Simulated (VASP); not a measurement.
Computed with PBE GGA, VASP's PBE PAW potentials (set 64) (plane waves; VASP).

Input for VASP

### POSCAR
```
SrTe
1
    0.0000000000     3.3966000000     3.3966000000
    3.3966000000     0.0000000000     3.3966000000
    3.3966000000     3.3966000000     0.0000000000
Sr Te
1 1
Direct
  0.0000000000   0.0000000000   0.0000000000
  0.5000000000   0.5000000000   0.5000000000
```

### INCAR
```
! general
SYSTEM    =  SrTe
PREC      =  Accurate
ENCUT     =  400
LREAL     =  .FALSE.
LASPH     =  .TRUE.
KSPACING  =  0.5
KGAMMA    =  .TRUE.

! electronic loop
EDIFF     =  1E-6
NELM      =  100
ALGO      =  Normal
LMAXMIX   =  4

! smearing
ISMEAR    =  0
SIGMA     =  0.05

! functional
GGA       =  PE

! ions
ISIF      =  2

! output
LWAVE     =  .FALSE.
LCHARG    =  .FALSE.
```

POTCAR, in this order: Sr_sv Te (PBE.64 set). Program: vasp_std.

What VASP printed:

### OSZICAR
```
       N       E                     dE             d eps       ncg     rms          rms(c)
DAV:   1     0.601501364780E+02    0.60150E+02   -0.59616E+03   192   0.930E+02
DAV:   2    -0.417820575097E+01   -0.64328E+02   -0.61777E+02   236   0.183E+02
DAV:   3    -0.824621094213E+01   -0.40680E+01   -0.40551E+01   280   0.404E+01
DAV:   4    -0.835422584716E+01   -0.10801E+00   -0.10785E+00   276   0.734E+00
DAV:   5    -0.835810982542E+01   -0.38840E-02   -0.38839E-02   272   0.109E+00    0.136E+01
DAV:   6    -0.824333084226E+01    0.11478E+00   -0.22964E-01   228   0.266E+00    0.826E+00
DAV:   7    -0.824799396520E+01   -0.46631E-02   -0.25534E-01   276   0.314E+00    0.103E+00
DAV:   8    -0.824718314591E+01    0.81082E-03   -0.27174E-02   228   0.817E-01    0.255E-01
DAV:   9    -0.824750370534E+01   -0.32056E-03   -0.10139E-03   256   0.231E-01    0.785E-02
DAV:  10    -0.824771491313E+01   -0.21121E-03   -0.15140E-04   232   0.886E-02    0.240E-02
DAV:  11    -0.824775253502E+01   -0.37622E-04   -0.39240E-05   232   0.423E-02    0.202E-02
DAV:  12    -0.824775397873E+01   -0.14437E-05   -0.21462E-06   248   0.910E-03    0.568E-03
DAV:  13    -0.824775409988E+01   -0.12114E-06   -0.38934E-07   164   0.366E-03
   1 F= -.82477541E+01 E0= -.82477541E+01  d E =-.550026E-20
```

OUTCAR:
```
------------------------ aborting loop because EDIFF is reached ----------------------------------------
  FORCE on cell =-STRESS in cart. coord.  units (eV):
  Direction    XX          YY          ZZ          XY          YZ          ZX
  --------------------------------------------------------------------------------------
  Total       -0.4305689     -0.4305689     -0.4305689     -0.0000000     -0.0000000      0.0000000
  in kB       -8.8021752     -8.8021752     -8.8021752     -0.0000000     -0.0000000      0.0000000
  external PRESSURE =      -8.8021752 kB  Pullay stress =       0.0000000 kB
  volume of cell :       78.37
      direct lattice vectors                 reciprocal lattice vectors
     0.000000000  3.396600000  3.396600000    -0.147206030  0.147206030  0.147206030
     3.396600000  0.000000000  3.396600000     0.147206030 -0.147206030  0.147206030
     3.396600000  3.396600000  0.000000000     0.147206030  0.147206030 -0.147206030
 POSITION                                       TOTAL-FORCE (eV/Angst)
 -----------------------------------------------------------------------------------
      0.00000      0.00000      0.00000        -0.000000      0.000000      0.000000
      3.39660      3.39660      3.39660         0.000000      0.000000     -0.000000
 -----------------------------------------------------------------------------------
    total drift:                                0.000000     -0.000000     -0.000000
  FREE ENERGIE OF THE ION-ELECTRON SYSTEM (eV)
  ---------------------------------------------------
  free  energy   TOTEN  =        -8.2477540999 eV

  energy  without entropy=       -8.2477540999  energy(sigma->0) =       -8.24775410
```
(Selected blocks of OUTCAR.)

OUTCAR:
```
 val. band max:        2.4508627116   @ k =   0.0000   0.0000   0.0000

 cond. band min:       4.2824217169   @ k =   0.5000   0.5000   0.0000


 Fermi energy:         2.7671739578

 k-point     1 :       0.0000    0.0000    0.0000
  band No.  band energies     occupation
      1     -32.4004      2.00000
      2     -14.3736      2.00000
      3     -14.3736      2.00000
      4     -14.3736      2.00000
      5      -7.3503      2.00000
      6       2.4509      2.00000
      7       2.4509      2.00000
      8       2.4509      2.00000
      9       5.0458      0.00000
     10       5.7604      0.00000
     11       5.7604      0.00000
     12       5.7604      0.00000

 k-point     2 :       0.2500    0.0000    0.0000
  band No.  band energies     occupation
      1     -32.3988      2.00000
      2     -14.4214      2.00000
      3     -14.3760      2.00000
      4     -14.3760      2.00000
      5      -7.0961      2.00000
      6       0.8197      2.00000
      7       1.8688      2.00000
      8       1.8688      2.00000
      9       5.6467      0.00000
     10       6.4494      0.00000
     11       6.4494      0.00000
     12       7.3337      0.00000

 k-point     3 :       0.5000    0.0000    0.0000
  band No.  band energies     occupation
      1     -32.3973      2.00000
      2     -14.4679      2.00000
      3     -14.3784      2.00000
      4     -14.3784      2.00000
      5      -6.8149      2.00000
      6      -0.1940      2.00000
      7       1.4536      2.00000
      8       1.4536      2.00000
      9       6.2583      0.00000
     10       7.4885      0.00000
     11       7.6749      0.00000
     12       7.6749      0.00000

 k-point     4 :       0.2500    0.2500    0.0000
  band No.  band energies     occupation
      1     -32.3983      2.00000
      2     -14.4123      2.00000
      3     -14.3868      2.00000
      4     -14.3868      2.00000
      5      -7.0809      2.00000
      6       0.7388      2.00000
...
```

Unless said otherwise, spin-orbit coupling is left out, though it shifts the bands of the heavy elements here.

The compound is SrTe in the rock salt structure. The cell was not relaxed at this level. The run is one of a series of settings (KGAMMA = .TRUE., KSPACING = 0.5, KPOINTS file removed against the base run), some of them coarse on purpose.
